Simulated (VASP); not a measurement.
# InSbO2 (P4/nmm) in VASP: notebook

The runs below take InSbO2 through relaxation of cell and atoms, with PBE.

All numbers are computed with VASP 6.6.1; they aren't measurements. Logs are shortened: lines on timing, memory, paths and dates and some standing lists are left out, and cuts for length are marked.

## 1. The structure

Symmetry: P4/nmm, No. 129, tetragonal system. Conventional cell: a = 3.850 Å, b = 3.850 Å, c = 9.500 Å, α = 90.00°, β = 90.00°, γ = 90.00°. In (site symmetry 4mm) has 4 O at 2.34 Å as nearest neighbours. Sb (site symmetry 4mm) has 4 O at 2.17 Å as nearest neighbours. O (site symmetry 2mm) has 2 Sb at 2.17 Å and 2 In at 2.34 Å as nearest neighbours.

The cell was built by a generator and needn't be a form met in nature.

## 2. Relaxation of cell and atoms, PBE

File INCAR:

```
SYSTEM = InSbO2
ALGO = Fast
EDIFF = 1E-4
EDIFFG = -0.08
ENCUT = 520
GGA = PE
IBRION = 2
ISIF = 3
ISMEAR = 0
LASPH = .TRUE.
LCHARG = .FALSE.
LREAL = .FALSE.
LWAVE = .FALSE.
NELM = 60
NSW = 24
PREC = Normal
SIGMA = 0.15
```

File KPOINTS:

```
k-points
0
G
  4 4 2
  0 0 0
```

File POSCAR:

```
InSbO2
1.0
    3.8500000000      0.0000000000      0.0000000000
    0.0000000000      3.8500000000      0.0000000000
    0.0000000000      0.0000000000      9.5000000000
In Sb O
2 2 4
Direct
    0.0000000000      0.5000000000      0.8900000000
    0.5000000000      0.0000000000      0.1100000000
    0.5000000000      0.0000000000      0.6450000000
    0.0000000000      0.5000000000      0.3550000000
    0.5000000000      0.5000000000      0.7500000000
    0.0000000000      0.0000000000      0.7500000000
    0.0000000000      0.0000000000      0.2500000000
    0.5000000000      0.5000000000      0.2500000000
```

Potentials or basis: VASP PAW PBE potentials, release 64 (In_d, Sb, O).

The run is started by

```console
> cat potpaw_PBE.64/In_d/POTCAR potpaw_PBE.64/Sb/POTCAR potpaw_PBE.64/O/POTCAR > POTCAR
> mpirun -np 1 vasp_std > vasp.out
```

OUTCAR:

```text
SYSTEM = InSbO2
   EDIFF = 1E-4
   EDIFFG = -0.08
   ENCUT = 520
   GGA = PE
   IBRION = 2
   ISIF = 3
   ISMEAR = 0
   LASPH = .TRUE.
   LREAL = .FALSE.
   NELM = 60
   NSW = 24
   PREC = Normal

 ion  position               nearest neighbor table
   1  0.000  0.500  0.890-   5 2.34   6 2.34   6 2.34   5 2.34   2 3.43   2 3.43   2 3.43   2 3.43
                             3 3.58   3 3.58   3 3.58   3 3.58
   2  0.500  0.000  0.110-   7 2.34   8 2.34   8 2.34   7 2.34   1 3.43   1 3.43   1 3.43   1 3.43
                             4 3.58   4 3.58   4 3.58   4 3.58
   3  0.500  0.000  0.645-   5 2.17   6 2.17   5 2.17   6 2.17   1 3.58   1 3.58   1 3.58   1 3.58

   4  0.000  0.500  0.355-   7 2.17   8 2.17   7 2.17   8 2.17   2 3.58   2 3.58   2 3.58   2 3.58

   5  0.500  0.500  0.750-   3 2.17   3 2.17   1 2.34   1 2.34
   6  0.000  0.000  0.750-   3 2.17   3 2.17   1 2.34   1 2.34
   7  0.000  0.000  0.250-   4 2.17   4 2.17   2 2.34   2 2.34
   8  0.500  0.500  0.250-   4 2.17   4 2.17   2 2.34   2 2.34

  LATTYP: Found a simple tetragonal cell.
 ALAT       =     3.8500000000
 C/A-ratio  =     2.4675324675

  Lattice vectors:

 A1 = (   3.8500000000,   0.0000000000,   0.0000000000)
 A2 = (   0.0000000000,   3.8500000000,   0.0000000000)
 A3 = (   0.0000000000,   0.0000000000,   9.5000000000)

Analysis of symmetry for initial positions (statically):
=====================================================================
 Subroutine PRICEL returns:
 Original cell was already a primitive cell.

 Routine SETGRP: Setting up the symmetry group for a
 simple tetragonal supercell.

 Subroutine GETGRP returns: Found 16 space group operations
 (whereof  8 operations were pure point group operations)
 out of a pool of 16 trial point group operations.

The static configuration has the point symmetry D_2d.
 The point group associated with its full space group is D_4h.

Analysis of symmetry for dynamics (positions and initial velocities):
=====================================================================
 Subroutine PRICEL returns:
 Original cell was already a primitive cell.

 Routine SETGRP: Setting up the symmetry group for a
 simple tetragonal supercell.

 Subroutine GETGRP returns: Found 16 space group operations
 (whereof  8 operations were pure point group operations)
 out of a pool of 16 trial point group operations.

The dynamic configuration has the point symmetry D_2d.
 The point group associated with its full space group is D_4h.

 Subroutine INISYM returns: Found 16 space group operations
 (whereof  8 operations are pure point group operations),
 and found     1 'primitive' translations

----------------------------------------------------------------------------------------

                                     Primitive cell

  volume of cell :     140.8138

  direct lattice vectors                    reciprocal lattice vectors
     3.850000000  0.000000000  0.000000000     0.259740260  0.000000000  0.000000000
     0.000000000  3.850000000  0.000000000     0.000000000  0.259740260  0.000000000
     0.000000000  0.000000000  9.500000000     0.000000000  0.000000000  0.105263158

  length of vectors
     3.850000000  3.850000000  9.500000000     0.259740260  0.259740260  0.105263158

  position of ions in fractional coordinates (direct lattice)
     0.000000000  0.500000000  0.890000000
     0.500000000  0.000000000  0.110000000
     0.500000000  0.000000000  0.645000000
     0.000000000  0.500000000  0.355000000
     0.500000000  0.500000000  0.750000000
     0.000000000  0.000000000  0.750000000
     0.000000000  0.000000000  0.250000000
     0.500000000  0.500000000  0.250000000

  ion indices of the primitive-cell ions
   primitive index   ion index
                 1           1
                 2           2
                 3           3
                 4           4
                 5           5
                 6           6
                 7           7
                 8           8

----------------------------------------------------------------------------------------

 KPOINTS: k-points

Automatic generation of k-mesh.
 Grid dimensions read from file:
 generate k-points for:    4    4    2

 Generating k-lattice:

  Cartesian coordinates                     Fractional coordinates (reciprocal lattice)
     0.064935065  0.000000000  0.000000000     0.250000000  0.000000000  0.000000000
     0.000000000  0.064935065  0.000000000     0.000000000  0.250000000  0.000000000
     0.000000000  0.000000000  0.052631579     0.000000000  0.000000000  0.500000000

  Length of vectors
     0.064935065  0.064935065  0.052631579

  Shift w.r.t. Gamma in fractional coordinates (k-lattice)
     0.000000000  0.000000000  0.000000000

 Subroutine IBZKPT returns following result:
 ===========================================

 Found     12 irreducible k-points:

 Following reciprocal coordinates:
            Coordinates               Weight
  0.000000  0.000000  0.000000      1.000000
  0.250000  0.000000  0.000000      4.000000
  0.500000  0.000000  0.000000      2.000000
  0.250000  0.250000  0.000000      4.000000
  0.500000  0.250000  0.000000      4.000000
  0.500000  0.500000  0.000000      1.000000
  0.000000  0.000000  0.500000      1.000000
  0.250000  0.000000  0.500000      4.000000
  0.500000  0.000000  0.500000      2.000000
  0.250000  0.250000  0.500000      4.000000
  0.500000  0.250000  0.500000      4.000000
  0.500000  0.500000  0.500000      1.000000
   k-points           NKPTS =     12   k-points in BZ     NKDIM =     12   number of bands    NBANDS=     36
   number of dos      NEDOS =    301   number of ions     NIONS =      8
   total plane-waves  NPLWV =  31104
   dimension x,y,z NGX =    24 NGY =   24 NGZ =   54
   dimension x,y,z NGXF=    48 NGYF=   48 NGZF=  108
   ions per type =               2   2   4
   NGX,Y,Z   is equivalent  to a cutoff of  10.36, 10.36,  9.45 a.u.
   NGXF,Y,Z  is equivalent  to a cutoff of  20.73, 20.73, 18.90 a.u.
 SYSTEM =  InSbO2
   PREC   = normal    normal or accurate (medium, high low for compatibility)
   ISTART =      0    job   : 0-new  1-cont  2-samecut
   ICHARG =      2    charge: 1-file 2-atom 10-const
   ISPIN  =      1    spin polarized calculation?
   LNONCOLLINEAR =      F non collinear calculations
   LSORBIT =      F    spin-orbit coupling
   LASPH  =      T    aspherical Exc in radial PAW
   ENCUT  =  520.0 eV  38.22 Ry    6.18 a.u.   7.16  7.16 17.66*2*pi/ulx,y,z
   NELM   =     60;   NELMIN=  2; NELMDL= -5     # of ELM steps
   EDIFF  = 0.1E-03   stopping-criterion for ELM
   LREAL  =      F    real-space projection
   EDIFFG = -.8E-01   stopping-criterion for IOM
   NSW    =     24    number of steps for IOM
   IBRION =      2    ionic relax: 0-MD 1-quasi-New 2-CG
   NFREE  =      1    steps in history (QN), initial steepest desc. (CG)
   ISIF   =      3    stress and relaxation
   ISYM   =      2    0-nonsym 1-usesym 2-fastsym
   POTIM  = 0.5000    time-step for ionic-motion
   TEBEG  =    0.0;   TEEND  =   0.0 temperature during run
   PSTRESS=    0.0 pullay stress
   NELECT =      60.0000    total number of electrons
   NUPDOWN=      -1.0000    fix difference up-down
   EMIN   =  10.00;   EMAX   =-10.00  energy-range for DOS
   EFERMI =   0.00;   METHOD = LEGACY
   ISMEAR =     0;   SIGMA  =   0.15  broadening in eV -4-tet -1-fermi 0-gaus
   EFERMI_NEDOS =   21; number of points for ismear=-14 and -15
   IALGO  =     68    algorithm
   IMIX   =      4    mixing-type and parameters
     AMIX     =   0.40;   BMIX     =  1.00
     AMIX_MAG =   1.60;   BMIX_MAG =  1.00
  volume/ion in A,a.u.               =      17.60       118.78
  Fermi-wavevector in a.u.,A,eV,Ry     =   1.231904  2.327961 20.648034  1.517588
  Thomas-Fermi vector in A             =   2.366695
   LORBIT       =      0    0 simple, 1 ext, 2 COOP (PROOUT), +10 PAW based schemes
   GGA     = PE    functional components
   LHFCALC =     F    Hartree Fock is set to
   AEXX    =    0.0000 exact exchange contribution
   IVDW    =     0    specifies the selected vdW correction
   LEPSILON=     F    determine dielectric tensor
   LRPA    =     F    only Hartree local field effects (RPA)
 conjugate gradient relaxation of ions
 non-spin polarized calculation
 RMM-DIIS sequential band-by-band and
 Gauss-broadening in eV      SIGMA  =   0.15
  energy-cutoff  :      520.00
  volume of cell :      140.81
 maximum number of plane-waves:      3844
   NGX = 15   NGY = 15   NGZ = 35

--------------------------------------- Ionic step        1  -------------------------------------------

 number of electron      60.0000129 magnetization

 Free energy of the ion-electron system (eV)
  ---------------------------------------------------
  ext. energy  EPLUGINS =         0.00000000
  ---------------------------------------------------
  free energy    TOTEN  =       -41.35860846 eV

  energy without entropy =      -41.32394281  energy(sigma->0) =      -41.34127564

------------------------ aborting loop because EDIFF is reached ----------------------------------------

  FORCE on cell =-STRESS in cart. coord.  units (eV):
  Direction    XX          YY          ZZ          XY          YZ          ZX
  --------------------------------------------------------------------------------------
  -------------------------------------------------------------------------------------
  Total       -0.6446905     -0.6446905      0.7089882      0.0000000      0.0000000     -0.0000000
  in kB       -7.3352811     -7.3352811      8.0668599      0.0000000      0.0000000     -0.0000000
  external PRESSURE =      -2.2012341 kB  Pullay stress =       0.0000000 kB
[... 237 lines left out ...]
  energy  without entropy=      -41.6550256065  energy(sigma->0) =      -41.66386143

--------------------------------------- Ionic step        7  -------------------------------------------

 number of electron      60.0000030 magnetization

 E-fermi :   6.7006     XC(G=0):  -9.9918

 val. band max:        6.6307324793   @ k =   0.2500   0.0000   0.5000
 cond. band min:       7.1059758968   @ k =   0.5000   0.5000   0.5000
 fundamental gap:      0.4752434175
 Fermi energy:         6.7006347641

 k-point     1 :       0.0000    0.0000    0.0000
  band No.  band energies     occupation
      1     -13.5279      2.00000
      2     -13.4932      2.00000
      3     -11.4447      2.00000
      4     -11.4380      2.00000
      5      -7.5411      2.00000
      6      -7.5309      2.00000
[... 496 lines left out ...]
  energy  without entropy=      -41.6381998203  energy(sigma->0) =      -41.64704723

--------------------------------------- Ionic step        8  -------------------------------------------

 number of electron      60.0000024 magnetization

 Free energy of the ion-electron system (eV)
  ---------------------------------------------------
  ext. energy  EPLUGINS =         0.00000000
  ---------------------------------------------------
  free energy    TOTEN  =       -41.68284248 eV

  energy without entropy =      -41.66518369  energy(sigma->0) =      -41.67401309

 E-fermi :   7.0346     XC(G=0): -10.0779

 val. band max:        6.9646991751   @ k =   0.2500   0.0000   0.5000
 cond. band min:       7.4455438321   @ k =   0.5000   0.5000   0.5000
 fundamental gap:      0.4808446570
 Fermi energy:         7.0346114238

 k-point     1 :       0.0000    0.0000    0.0000
  band No.  band energies     occupation
      1     -13.5361      2.00000
      2     -13.5004      2.00000
      3     -11.3732      2.00000
      4     -11.3662      2.00000
      5      -7.2698      2.00000
      6      -7.2653      2.00000
[... 492 lines left out ...]
  FREE ENERGIE OF THE ION-ELECTRON SYSTEM (eV)
  ---------------------------------------------------
  free  energy   TOTEN  =       -41.6828424831 eV

  energy  without entropy=      -41.6651836941  energy(sigma->0) =      -41.67401309

 reached required accuracy - stopping structural energy minimisation
```

It took 2.2 min on 1 thread of Intel Xeon Platinum 8488C (Sapphire Rapids), shared host; peak memory 0.21 GiB.

What came out:

```yaml
Free_energy: -41.6828 eV
Relaxed_volume: 17.66 Å³/atom
Relaxed_cell: a = 3.829 Å, b = 3.829 Å, c = 9.632 Å, α = 90.00°, β = 90.00°, γ = 90.00°
Space_group_after_relaxing_to_0.05_Å: P4/nmm (No. 129)
Energy_gained_by_relaxing: 40.5 meV/atom
Ionic_steps: 8
Pressure_after_relaxing: 0.0 GPa
Largest_force_after_relaxing: 0.072 eV/Å
Band_gap_on_the_k_mesh: none (metal or under the smearing width)
```

Forces in eV/Å, atoms in the order of the input:
```
In   0.000  0.000  0.023
In   0.000  0.000 -0.023
Sb   0.000  0.000 -0.050
Sb   0.000  0.000  0.050
O    0.000  0.000  0.072
O    0.000  0.000  0.072
O    0.000  0.000 -0.072
O    0.000  0.000 -0.072
```

Step by step:
```csv
step,energy change (eV),largest force (eV/Å),pressure (GPa),volume (Å³)
1,0.0000,1.0681,-0.22,140.81
2,-0.1882,0.8404,0.47,140.32
3,-0.0133,1.6668,3.59,138.80
4,-0.3069,0.4494,0.89,139.84
5,-0.3123,0.3910,1.13,139.63
6,-0.3141,0.3044,1.57,139.70
7,-0.2973,0.3572,-2.06,143.91
8,-0.3242,0.0719,-0.03,141.25
```

Final structure:
```
In Sb O
1.0
     3.82949    0.00000    0.00000
     0.00000    3.82949    0.00000
     0.00000    0.00000    9.63195
In Sb O
2 2 4
Direct
  0.00000 0.50000 0.90349
  0.50000 0.00000 0.09651
  0.50000 0.00000 0.64817
  0.00000 0.50000 0.35183
  0.50000 0.50000 0.74202
  0.00000 0.00000 0.74202
  0.00000 0.00000 0.25798
  0.50000 0.50000 0.25798
```

Caveat: the k mesh is coarse (spacing up to 0.41 Å⁻¹), so the values aren't converged; the relaxation stopped at a loose force limit of 0.08 eV/Å, so its end isn't a converged minimum. The run has no spin-orbit coupling, so splittings on Sb are missing.

## 3. Relaxation of cell and atoms, PBE

This run uses another cell than the first one, of 16.18 Å³/atom, 0.919 times its volume.

INCAR is that of step 2.

File KPOINTS:

```
k-points
0
G
  3 3 3
  0 0 0
```

File POSCAR:

```
InSbO2
1.0
    3.7110588000     -3.6367811100      0.0000000000
    3.7110588000      3.6367811100      0.0000000000
   -3.6217260300      0.0000000000      4.7950296600
In Sb O
2 2 4
Direct
    0.3726046700      0.6273953300      0.2500000000
    0.6273953300      0.3726046700      0.7500000000
    0.1196914500      0.8803085500      0.7500000000
    0.8803085500      0.1196914500      0.2500000000
    0.1328934600      0.2952321200      0.7469050300
    0.7047678800      0.8671065400      0.7530949700
    0.2952321200      0.1328934600      0.2469050300
    0.8671065400      0.7047678800      0.2530949700
```

Potentials or basis: VASP PAW PBE potentials, release 64 (In_d, Sb, O).

The run is started by

```console
> cat potpaw_PBE.64/In_d/POTCAR potpaw_PBE.64/Sb/POTCAR potpaw_PBE.64/O/POTCAR > POTCAR
> mpirun -np 1 vasp_std > vasp.out
```

Run time: 4.5 min. Hardware: 1 thread of Intel Xeon Platinum 8488C (Sapphire Rapids), shared host; peak memory 0.2 GiB.

Results (log left out):

```yaml
Free_energy: -41.0533 eV
Relaxed_volume: 19.24 Å³/atom
Relaxed_cell: a = 5.735 Å, b = 5.735 Å, c = 5.666 Å, α = 113.58°, β = 113.58°, γ = 89.51°
Space_group_after_relaxing_to_0.05_Å: C2/c (No. 15)
Energy_gained_by_relaxing: 212.4 meV/atom
Ionic_steps: 19
Pressure_after_relaxing: 0.0 GPa
Largest_force_after_relaxing: 0.068 eV/Å
Band_gap_on_the_k_mesh: 1.28 eV, indirect (least direct gap 1.30 eV)
```

Forces in eV/Å, atoms in the order of the input:
```
In   0.000  0.001  0.000
In   0.000 -0.001  0.000
Sb   0.000 -0.048  0.000
Sb   0.000  0.048  0.000
O    0.009 -0.059  0.032
O   -0.009 -0.059 -0.032
O    0.009  0.059  0.032
O   -0.009  0.059 -0.032
```

Stress tensor (GPa, compression positive):
```
-0.27  0.00  0.14
 0.00  0.29  0.00
 0.14  0.00  0.12
```

The path:
| step | energy change (eV) | largest force (eV/Å) | pressure (GPa) | volume (Å³) |
| --- | --- | --- | --- | --- |
| 1 | 0.0000 | 1.2306 | 3.04 | 129.43 |
| 2 | -0.4402 | 1.1491 | 0.94 | 135.26 |
| 3 | -0.8511 | 0.4682 | 0.24 | 145.13 |
| 4 | -0.8709 | 0.4014 | 0.82 | 148.26 |
| 5 | -1.2292 | 0.3116 | -1.48 | 156.71 |
| 6 | -1.3996 | 0.2180 | -2.88 | 164.67 |
| 7 | -1.5100 | 1.5992 | 2.93 | 155.89 |
| 8 | -1.5767 | 0.9587 | 0.65 | 159.09 |
| 9 | -1.5658 | 0.7803 | -2.17 | 158.76 |
| 10 | -1.6235 | 0.3420 | -0.79 | 158.96 |
| 11 | -1.6631 | 0.1917 | -0.29 | 156.02 |
| 12 | -1.6631 | 0.1528 | 0.46 | 152.83 |
| 13 | -1.6688 | 0.1424 | 0.14 | 154.32 |
| 14 | -1.6813 | 0.1180 | 0.02 | 154.22 |
| 15 | -1.6861 | 0.1882 | -0.17 | 154.12 |
| 16 | -1.6939 | 0.1210 | 0.51 | 153.37 |
| 17 | -1.6939 | 0.1386 | 0.67 | 153.30 |
| 18 | -1.6980 | 0.0818 | 0.32 | 153.71 |
| 19 | -1.6989 | 0.0676 | 0.05 | 153.95 |

Final structure:
```
CELL_PARAMETERS angstrom
4.06052 -4.03765 0.30690
4.06052 4.03765 0.30690
-3.53560 0.00000 4.42768
ATOMIC_POSITIONS crystal
In 0.38266 0.61734 0.25000
In 0.61734 0.38266 0.75000
Sb 0.10417 0.89583 0.75000
Sb 0.89583 0.10417 0.25000
O 0.12676 0.22838 0.71294
O 0.77162 0.87324 0.78706
O 0.22838 0.12676 0.21294
O 0.87324 0.77162 0.28706
```

Levels at points of the mesh, in eV from the valence-band top:
```csv
k point,band 28,band 29,band 30,band 31,band 32,band 33
"(0.00, 0.00, 0.00)",-0.78,-0.74,-0.69,2.85,3.41,3.81
```

Caveat: the k mesh is coarse (spacing up to 0.46 Å⁻¹), so the values aren't converged; the volume moved by over 15 % at a fixed basis, so the end points are rough; spin-orbit coupling is left out, which moves the levels of the heavy elements; an odd mesh through Γ misses points on the zone boundary, where band edges often lie; the relaxation stopped at a loose force limit of 0.08 eV/Å, so its end isn't a converged minimum.
